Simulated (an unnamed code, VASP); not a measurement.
## In2S: VASP beside the unnamed code

Wanted: the spread between two codes on one cell, functional and k mesh. The cell is generated by rule, not measured, and may not be a known phase. The cell is taken from a series of runs on this material, whose earlier steps may have relaxed, scaled, displaced or heated it; both programs get it as it stands.

Method: plane waves, with VASP 6.6.1 beside it; PBEsol, in the unnamed code.

The structure was built from a prototype and need not be the compound's stable phase.

### 1. The structure

It takes space group P4_122 (No. 91, tetragonal). The conventional cell has a = 6.290 Å, b = 6.290 Å, c = 12.580 Å, α = 90.00°, β = 90.00°, γ = 90.00°. Nearest to S lie 4 In at 2.44 to 3.12 Å. Nearest to In lie 2 S at 3.12 Å. Nearest to In lie 2 S at 2.44 Å. Farther neighbours and most contacts between anions are not listed.

### 2. VASP: single point, PBEsol, pair 1

With cell and atoms fixed, the geometry can't cause a difference; cores, projectors, grids and the points listed under the comparison can.

Lines of VASP's logs that name or quote its potential files are left out.

Contents of INCAR:

```
SYSTEM = In2S
PREC = Accurate
ENCUT = 500
EDIFF = 1E-06
NELM = 120
ISMEAR = 1
SIGMA = 0.2
LREAL = .FALSE.
ALGO = Normal
GGA = PS
NBANDS = 79
LORBIT = 11
LWAVE = .FALSE.
LCHARG = .FALSE.
ISIF = 2
LASPH = .TRUE.
GGA_COMPAT = .FALSE.
KPAR = 2
```

Contents of POSCAR:

```
In2S
1.0
    6.2898146533      0.0000000000      0.0000000000
    0.0000000000      6.2898146533      0.0000000000
    0.0000000000      0.0000000000     12.5796293066
S In
4 8
Direct
    0.0000000000      0.0953923181      0.5000000000
    0.0000000000      0.9046076819      1.0000000000
    0.5953923181      0.5000000000      0.2500000000
    0.4046076819      0.5000000000      0.7500000000
    0.2436081636      0.2563918364      0.1250000000
    0.2563918364      0.2436081636      0.6250000000
    0.7436081636      0.7563918364      0.1250000000
    0.7563918364      0.7436081636      0.6250000000
    0.7436081636      0.2436081636      0.3750000000
    0.7563918364      0.2563918364      0.8750000000
    0.2436081636      0.7436081636      0.3750000000
    0.2563918364      0.7563918364      0.8750000000
```

Contents of KPOINTS:

```
Automatic mesh
0
Gamma
6 6 4
0 0 0
```

The projector-augmented-wave data sets are S and In_d (PBE family, release 64).

Started as:

```
mpirun -np 2 vasp_std
```

Numbers of over 12 decimals in the logs are rounded to 6 here.

Log:

```text
[banner, memory and clock lines left out]
running    2 mpi-ranks, on    1 nodes
 distrk:  each k-point on    1 cores,    2 groups
 distr:  one band on    1 cores,    1 groups

 POSCAR found type information on POSCAR S In
 POSCAR found :  2 types and      12 ions
|                                                                             |
|               ----> ADVICE to this user running VASP <----                  |
|                                                                             |
|     You enforced a specific xc type in the INCAR file but a different       |
|     [... a line on the potential file left out ...]
|     I HOPE YOU KNOW WHAT YOU ARE DOING!                                     |
|                                                                             |

 LDA part: xc-table for (Slater+PW92), standard interpolation
 POSCAR, INCAR and KPOINTS ok, starting setup
 FFT: planning ... GRIDC
 FFT: planning ... GRID_SOFT
 FFT: planning ... GRID
 WAVECAR not read
 entering main loop
       N       E                     dE             d eps       ncg     rms          rms(c)
DAV:   1     0.128328053039E+04    0.12833E+04   -0.54476E+04  4740   0.166E+03
DAV:   2     0.164754813042E+03   -0.11185E+04   -0.10863E+04  4748   0.448E+02
DAV:   3    -0.198194018638E+02   -0.18457E+03   -0.17543E+03  5593   0.197E+02
DAV:   4    -0.385835875686E+02   -0.18764E+02   -0.18197E+02  5704   0.579E+01
DAV:   5    -0.396235415067E+02   -0.10400E+01   -0.10351E+01  5800   0.127E+01    0.201E+01
DAV:   6    -0.364235577855E+02    0.32000E+01   -0.57121E+00  6645   0.149E+01    0.108E+01
DAV:   7    -0.366003758332E+02   -0.17682E+00   -0.36140E+00  6368   0.686E+00    0.331E+00
DAV:   8    -0.365354591978E+02    0.64917E-01   -0.32755E-01  6245   0.317E+00    0.275E+00
DAV:   9    -0.365277688778E+02    0.76903E-02   -0.14349E-01  5440   0.129E+00    0.118E+00
DAV:  10    -0.365270193812E+02    0.74950E-03   -0.13427E-02  6572   0.651E-01    0.619E-01
DAV:  11    -0.365272311380E+02   -0.21176E-03   -0.11660E-03  6072   0.166E-01    0.291E-01
DAV:  12    -0.365271499256E+02    0.81212E-04   -0.10306E-03  6261   0.180E-01    0.818E-02
DAV:  13    -0.365271677303E+02   -0.17805E-04   -0.19317E-04  5808   0.557E-02    0.675E-02
DAV:  14    -0.365271684652E+02   -0.73490E-06   -0.34077E-05  6041   0.264E-02    0.975E-03
DAV:  15    -0.365271693798E+02   -0.91459E-06   -0.22485E-06  3752   0.106E-02
   1 F= -.36527169E+02 E0= -.36522145E+02  d E =-.150733E-01
```

Hardware: 2 MPI ranks of Intel Xeon 6975P-C (Granite Rapids), shared host.

Parts of OUTCAR (step 2):

```text
ion  position               nearest neighbor table
   1  0.000  0.095  0.500-   6 2.44   9 2.44   8 3.12  11 3.12
   2  0.000  0.905  0.000-   7 2.44  12 2.44  10 3.12   5 3.12
   3  0.595  0.500  0.250-   7 2.44   9 2.44   5 3.12  11 3.12
   4  0.405  0.500  0.750-   6 2.44  12 2.44  10 3.12   8 3.12
   5  0.244  0.256  0.125-   2 3.12   3 3.12
   6  0.256  0.244  0.625-   1 2.44   4 2.44
   7  0.744  0.756  0.125-   2 2.44   3 2.44
   8  0.756  0.744  0.625-   1 3.12   4 3.12
   9  0.744  0.244  0.375-   1 2.44   3 2.44
  10  0.756  0.256  0.875-   2 3.12   4 3.12
  11  0.244  0.744  0.375-   1 3.12   3 3.12
  12  0.256  0.756  0.875-   2 2.44   4 2.44

  LATTYP: Found a simple tetragonal cell.
 ALAT       =     6.2898146533
 C/A-ratio  =     2.0000000000

 Subroutine GETGRP returns: Found  8 space group operations
 (whereof  2 operations were pure point group operations)

The static configuration has the point symmetry C_2 .
 The point group associated with its full space group is D_4 .

 Found     30 irreducible k-points:

   k-points           NKPTS =     30   k-points in BZ     NKDIM =     30   number of bands    NBANDS=     79

   dimension x,y,z NGX =    48 NGY =   48 NGZ =   96
   dimension x,y,z NGXF=    96 NGYF=   96 NGZF=  192

   ENCUT  =  500.0 eV  36.75 Ry    6.06 a.u.  11.47 11.47 22.94*2*pi/ulx,y,z

   NELECT =     128.0000    total number of electrons

 k-points in reciprocal lattice and weights: Automatic mesh
   0.00000000  0.00000000  0.00000000       0.007
   0.16666667  0.00000000  0.00000000       0.028
   0.33333333  0.00000000  0.00000000       0.028
   0.50000000  0.00000000  0.00000000       0.014
   0.16666667  0.16666667  0.00000000       0.028
   0.33333333  0.16666667  0.00000000       0.056
   0.50000000  0.16666667  0.00000000       0.028
   0.33333333  0.33333333  0.00000000       0.028
   0.50000000  0.33333333  0.00000000       0.028
[...]
0.50000000  0.33333333  0.50000000       0.028
   0.50000000  0.50000000  0.50000000       0.007

 average (electrostatic) potential at core
       1 -89.3682       2 -89.3682       3 -89.3682       4 -89.3682       5 -98.8278
       6 -98.8428       7 -98.8428       8 -98.8278       9 -98.8428      10 -98.8278
      11 -98.8278      12 -98.8428

 E-fermi :   2.6577

 k-point     1 :       0.0000    0.0000    0.0000
  band No.  band energies     occupation
    ...
     60       0.7174      2.00000
     61       0.9077      2.00000
     62       1.8099      2.00000
     63       1.9283      2.00000
     64       1.9283      2.00000
     65       2.8178      0.01962
     66       3.2419     -0.00029
     67       3.2419     -0.00029
     68       3.6201     -0.00000
     69       3.6201     -0.00000
    ...

 k-point     2 :       0.1667    0.0000    0.0000
  band No.  band energies     occupation
    ...
     60       0.8205      2.00000
     61       0.8362      2.00000
     62       1.7973      2.00000
     63       1.9560      2.00001
     64       2.0233      2.00007
     65       2.8103      0.03984
     66       3.1309     -0.00412
     67       3.2989     -0.00006
     68       3.5601     -0.00000
     69       3.5608     -0.00000
    ...

 k-point     3 :       0.3333    0.0000    0.0000
  band No.  band energies     occupation
    ...
     60       0.6294      2.00000
     61       0.9009      2.00000
     62       1.6802      2.00000
     63       2.1869      2.00434
     64       2.2855      2.02439
     65       2.7795      0.15205
     66       3.0337     -0.02308
     67       3.3571     -0.00001
     68       3.4629     -0.00000
     69       3.5908     -0.00000
    ...

  Total       -2.7112432     -2.7112432     -0.7213362      0.0000000     -0.0000000      0.0000000
  in kB       -8.7284178     -8.7284178     -2.3222276      0.0000000     -0.0000000      0.0000000
  external PRESSURE =      -6.5930211 kB  Pullay stress =       0.0000000 kB

  energy-cutoff  :      500.00
  volume of cell :      497.67
      direct lattice vectors                 reciprocal lattice vectors
     6.289814653  0.000000000  0.000000000     0.158987197  0.000000000  0.000000000
     0.000000000  6.289814653  0.000000000     0.000000000  0.158987197  0.000000000
     0.000000000  0.000000000 12.579629307     0.000000000  0.000000000  0.079493598

 POSITION                                       TOTAL-FORCE (eV/Angst)
 -----------------------------------------------------------------------------------
      0.00000      0.60000      6.28981        -0.000000     -0.046328     -0.000000
      0.00000      5.68981      0.00000        -0.000000      0.046328     -0.000000
      3.74491      3.14491      3.14491        -0.046328      0.000000     -0.000000
      2.54491      3.14491      9.43472         0.046328      0.000000     -0.000000
      1.53225      1.61266      1.57245         0.061294     -0.061294      0.000000
      1.61266      1.53225      7.86227         0.737039     -0.737039      0.000000
      4.67716      4.75756      1.57245        -0.737039      0.737039      0.000000
      4.75756      4.67716      7.86227        -0.061294      0.061294     -0.000000
      4.67716      1.53225      4.71736        -0.737039     -0.737039     -0.000000
      4.75756      1.61266     11.00718        -0.061294     -0.061294     -0.000000
      1.53225      4.67716      4.71736         0.061294      0.061294     -0.000000
      1.61266      4.75756     11.00718         0.737039      0.737039     -0.000000
 -----------------------------------------------------------------------------------
    total drift:                               -0.000000      0.000000      0.000000

  FREE ENERGIE OF THE ION-ELECTRON SYSTEM (eV)
  ---------------------------------------------------
  free  energy   TOTEN  =       -36.5271693798 eV

  energy  without entropy=      -36.5120960849  energy(sigma->0) =      -36.52214495

 total charge
# of ion       s       p       d       tot
------------------------------------------
    1        1.370   2.298   0.000   3.668
    2        1.370   2.298   0.000   3.668
    3        1.370   2.298   0.000   3.668
    4        1.370   2.298   0.000   3.668
    5        1.140   0.208   9.841  11.189
    6        0.987   0.481   9.878  11.346
    7        0.987   0.481   9.878  11.346
    8        1.140   0.208   9.841  11.189
    9        0.987   0.481   9.878  11.346
   10        1.140   0.208   9.841  11.189
   11        1.140   0.208   9.841  11.189
   12        0.987   0.481   9.878  11.346
--------------------------------------------------
tot         13.991  11.946  78.878 104.815

[... 3 further parts left out ...]
```

The run ends at a pressure of -0.66 GPa, with forces up to 1.0 eV/Å.

### 3. The unnamed code: single point, PBEsol, pair 1

The unnamed code runs on its default PAW (the set named soft_2) files.

The same cell, functional, mesh and smearing now go to the unnamed code, which takes its cutoff from its data sets.

Contents of input.yaml:

```yaml
crystal:
  lattice:
    - [6.2898146533, 0.0, 0.0]
    - [0.0, 6.2898146533, 0.0]
    - [0.0, 0.0, 12.5796293066]
  atoms:
    - { symbol: S, position: [0.0, 0.0953923181, 0.5] }
    - { symbol: S, position: [0.0, -0.0953923181, 0.0] }
    - { symbol: S, position: [0.5953923181, 0.5, 0.25] }
    - { symbol: S, position: [0.4046076819, 0.5, 0.75] }
    - { symbol: In, position: [0.2436081636, 0.2563918364, 0.125] }
    - { symbol: In, position: [0.2563918364, 0.2436081636, 0.625] }
    - { symbol: In, position: [0.7436081636, 0.7563918364, 0.125] }
    - { symbol: In, position: [0.7563918364, 0.7436081636, 0.625] }
    - { symbol: In, position: [0.7436081636, 0.2436081636, 0.375] }
    - { symbol: In, position: [0.7563918364, 0.2563918364, 0.875] }
    - { symbol: In, position: [0.2436081636, 0.7436081636, 0.375] }
    - { symbol: In, position: [0.2563918364, 0.7563918364, 0.875] }
kpoints:
  mp_grid: { grid: [6, 6, 4] }
hamiltonian:
  xc: pbesol
scf:
  occupations: { method: methfessel_paxton, width: 0.2 }
output:
  forces: true
  stress: true
  eigenvalues: true
```

Started as:

```
dft run input.yaml --threads 8 --pin off --max-ram 14336MiB --backend cpu --events-out ev --progress --plain --runs-dir out
```

Log:

```text
Engine: dft, aarch64-unknown-linux-gnu
Pseudopotentials: kind: paw
Pseudopotential: S, paw, valence charge 6, recommended cutoff 420 eV (normal), S.paw
Pseudopotential: In, paw, valence charge 13, recommended cutoff 420 eV (normal), In.paw
Functional definition: PBEsol
  exchange = pbesol_x
  correlation = pbesol_c
Crystal: 12 atoms, lattice volume = 497.672 Å³
Basis set: ecut = 420 eV, 9863 PW (Γ), exchange–correlation on 90×90×180 points (8 copies of the dense FFT grid, shifted against one another)
Bands: 77, of which v1, the nominal top of the filled ones, is band 64 counted from 1 (63 counted from 0)
Symmetry: 8 space group operations
Space group: P4122 (ITA 91), of the structure as read, at distance tolerance 7.9e-5 Å
k-points: 30 of 144 (time reversal used)
Non-local potential: S, projectors of the file, l = 0: 2, l = 1: 2, l = 2: 2
Non-local potential: In, projectors of the file, l = 0: 2, l = 1: 2, l = 2: 2, l = 3: 2
PAW form: soft (Blöchl's): semilocal exchange-correlation on the pseudo side does not see the compensation charge
PAW frozen core: S, regenerated for the run's functional, and the local potential with it (the file was generated under x = pbe(κ = 0.804, μ = 0.219515), c = pbe(β = 0.066725))
PAW frozen core: In, regenerated for the run's functional, and the local potential with it (the file was generated under x = pbe(κ = 0.804, μ = 0.219515), c = pbe(β = 0.066725))
PAW one-centre angular grid: S, 110 points (default); XC on 64 Gauss nodes
PAW one-centre angular grid: In, 590 points (default); XC on 64 Gauss nodes
Initial density: superposition of atomic densities (neutral atoms: chi_scale 0, normalization atom), corrected by the library's trained network
Initial wavefunctions: pseudopotential atomic-orbital guess
Functional: x = pbesol(κ = 0.804, μ = 0.123457), c = pbesol(β = 0.046)
SCF iter   1: F=—  HF=-47738.015247 eV  |F-HF|=—  |Δ(HF+E_count)|=         —  Δρ=3.76e-3  dr2=8.74e-2  ethr=1.77e-3  ⟨swp⟩=6.0  Hψ=7964  notcnv=0
preconditioner: auto → LDOS  [metal: Δε(μ)=0.016 eV  Ē_g=12.635 eV  σ=0.200 eV  W_gap=0.07  n_scr=76 (ndim 8)  ℏωp=18.8 eV  f_vac=0.039  D(μ)=11.47/eV (n_scr^D=60)  β→1.0]
SCF iter   2: F=—  HF=-47738.012147 eV  |F-HF|=—  |Δ(HF+E_count)|=   3.10e-3  S|Δr|=    0.00e0  Δρ=2.37e-3  dr2=2.49e-2  ethr=6.83e-5  ⟨swp⟩=2.0  Hψ=4597  notcnv=0
SCF iter   3: F=—  HF=-47738.002858 eV  |F-HF|=—  |Δ(HF+E_count)|=   9.29e-3  S|Δr|=    0.00e0  Δρ=6.74e-4  dr2=2.78e-3  ethr=1.95e-5  ⟨swp⟩=2.0  Hψ=4158  notcnv=0
SCF iter   4: F=—  HF=-47738.002464 eV  |F-HF|=—  |Δ(HF+E_count)|=   3.94e-4  S|Δr|=    0.00e0  Δρ=1.56e-4  dr2=2.97e-4  ethr=2.17e-6  ⟨swp⟩=2.0  Hψ=3941  notcnv=0
SCF iter   5: F=—  HF=-47738.002491 eV  |F-HF|=—  |Δ(HF+E_count)|=   2.68e-5  S|Δr|=    0.00e0  Δρ=5.08e-5  dr2=2.31e-5  ethr=2.32e-7  ⟨swp⟩=2.0  Hψ=2963  notcnv=0
SCF iter   6: F=—  HF=-47738.002418 eV  |F-HF|=—  |Δ(HF+E_count)|=   7.24e-5  S|Δr|=    0.00e0  Δρ=1.63e-5  dr2=2.43e-6  ethr=1.80e-8  ⟨swp⟩=2.0  Hψ=3594  notcnv=0
SCF iter   7: F=—  HF=-47738.002419 eV  |F-HF|=—  |Δ(HF+E_count)|=   2.50e-7  S|Δr|=    0.00e0  Δρ=5.70e-6  dr2=2.24e-7  ethr=1.89e-9  ⟨swp⟩=2.0  Hψ=3609  notcnv=0
SCF iter   8: F=-47738.002419 eV  HF=-47738.002419 eV  |F-HF|=2.69e-8  |Δ(HF+E_count)|=   9.65e-8  S|Δr|=    0.00e0  Δρ=2.44e-6  dr2=6.42e-8  ethr=7.81e-11  ⟨swp⟩=10.8  Hψ=9909  notcnv=0
SCF 1 converged in 8 iterations: F = -47738.002419 eV  dr2 = 6.42e-8
  greatest PAW one-centre occupation: 0.984 electrons in one spin orbital (limit 2), on the In atom at site 7 (counted from 0), in its partial waves of l = 2
SCF converged after 8 iterations
Stability not checked: this state was not tested for a lower state beside it, because cold or Methfessel-Paxton smearing, or corrected tetrahedra, fill the levels in a way that the test cannot read (fill_not_monotonic; see scf.lower_state_search)
Free energy (F): -47738.002419 eV
Harris-Foulkes:  -47738.002419 eV  (|F-HF|=2.69e-8)
Internal energy: -47737.987347 eV  (E = F + TS)
E sigma→0 (E₀):  -47737.998651 eV
Entropy (-TS):   -0.015072 eV (-1.256 meV/atom)
Fermi energy:    4.007779 eV
--- Per-component energies (eV) ---
  E_band       = -927.130499
  E_kinetic    = 2336.620970
  E_local      = -12897.027605  (includes V_loc(G=0)·N_el)
  E_nonlocal   = 3056.995922
  E_hartree    = 5051.938631
  E_xc         = -2083.890571
  E_vxc        = -1133.946414  (∫ρ·V_xc dr)
  E_paw        = -34978.965163  (= ΣΔE_a)
  E_vpaw       = -2393.652910  (= ΣTr[D̂ρ^β])
  E_aug_tail   = 0.000208  (compensation charges beyond the density's cutoff)
  E_ewald      = -8225.794755
  E_core_change = 2.135017  (= ΣΔE_core)
  E_smearing   = -0.015072  (= −TS)
  E_closure    = -0.000000  (closes the sum)
  Σ components = -47738.002419   (vs F -47738.002419, Δ=0.00e0)
--- Forces (eV/Å), atoms counted from 1 ---
  atom   1  S     -0.00000000    -0.05090543     0.00000000
  atom   2  S     -0.00000000     0.05090543     0.00000000
  atom   3  S     -0.05090543     0.00000000     0.00000000
  atom   4  S      0.05090543     0.00000000     0.00000000
  atom   5  In     0.06207782    -0.06207782     0.00000000
  atom   6  In     0.73667962    -0.73667962     0.00000000
  atom   7  In    -0.73667962     0.73667962     0.00000000
  atom   8  In    -0.06207782     0.06207782    -0.00000000
  atom   9  In    -0.73667962    -0.73667962     0.00000000
  atom  10  In    -0.06207782    -0.06207782     0.00000000
  atom  11  In     0.06207782     0.06207782    -0.00000000
  atom  12  In     0.73667962     0.73667962     0.00000000
  max |Σ_I F_I| component: 1.11e-16 eV/Å
--- Stress (GPa, compression-positive) ---
       -0.838950       0.000000       0.000000
        0.000000      -0.838950       0.000000
        0.000000       0.000000      -0.196075
  P = ⅓ Tr σ = -0.6247 GPa (-6.247 kbar)
--- Band table (eV; the first three rows and the last of 30) ---
  k-point 0: bands = [... 60 lower, 2.2615, 3.1616, 3.2708, 3.2708, 4.1712, 4.5959, 4.5959, 4.9721, ... 9 higher]
  k-point 1: bands = [... 60 lower, 2.2686, 2.7624, 3.3013, 3.8202, 4.1991, 4.3856, 4.4221, 4.8080, ... 9 higher]
  k-point 2: bands = [... 60 lower, 2.3813, 2.3813, 3.6684, 3.6684, 4.2841, 4.2841, 4.6313, 4.6313, ... 9 higher]
  k-point 29: bands = [... 60 lower, 2.8701, 2.8701, 3.9017, 3.9017, 4.1228, 4.1228, 4.2838, 4.2838, ... 9 higher]
```

Run time: 14 s. Hardware: 8 threads of Arm Neoverse V2, shared host; peak memory 2.1 GiB.

The run ends at a pressure of -0.62 GPa, with forces up to 1.0 eV/Å.

### 4. Differences

Known differences besides the potentials themselves: the cutoff is 420 eV in the unnamed code and 500 eV in VASP; the unnamed code makes its cores anew for this functional, VASP keeps those of its PBE data sets. Total energies have different zeros and are not compared.

Both answers:

```csv
quantity,unnamed code,VASP,difference
pressure (GPa),-0.62,-0.66,+0.03
```

Forces on 10 of the 12 atoms, those with the largest forces and the largest differences (eV/Å; atoms numbered as in POSCAR):

```csv
atom,"unnamed code x, y, z","VASP x, y, z"
S1,"0.000, -0.051, 0.000","0.000, -0.046, 0.000"
S2,"0.000, 0.051, 0.000","0.000, 0.046, 0.000"
S4,"0.051, 0.000, 0.000","0.046, 0.000, 0.000"
In5,"0.062, -0.062, 0.000","0.061, -0.061, 0.000"
In6,"0.737, -0.737, 0.000","0.737, -0.737, 0.000"
In7,"-0.737, 0.737, 0.000","-0.737, 0.737, 0.000"
In8,"-0.062, 0.062, 0.000","-0.061, 0.061, 0.000"
In9,"-0.737, -0.737, 0.000","-0.737, -0.737, 0.000"
In10,"-0.062, -0.062, 0.000","-0.061, -0.061, 0.000"
In12,"0.737, 0.737, 0.000","0.737, 0.737, 0.000"
```

The forces differ by 1.6 meV/Å r.m.s., which is 0.5 % of the r.m.s. force of 0.349 eV/Å (both taken over all components).

[end of part 1 of 2]

[Lines on the potential files, build, host, timing and source positions are cut from VASP's logs without a mark.]

[Logs are printed without paths, hosts, clocks, repeated set-up lines and the standing remarks that a program may print on its own settings, such as how far it seeks lower states.]

[Hosts, paths, dates, database ids (printed as entryN), source tags and the programs' standing remarks are cut or masked in the printed files.]

[VASP runs that did not converge can be left out without a line of their own.]
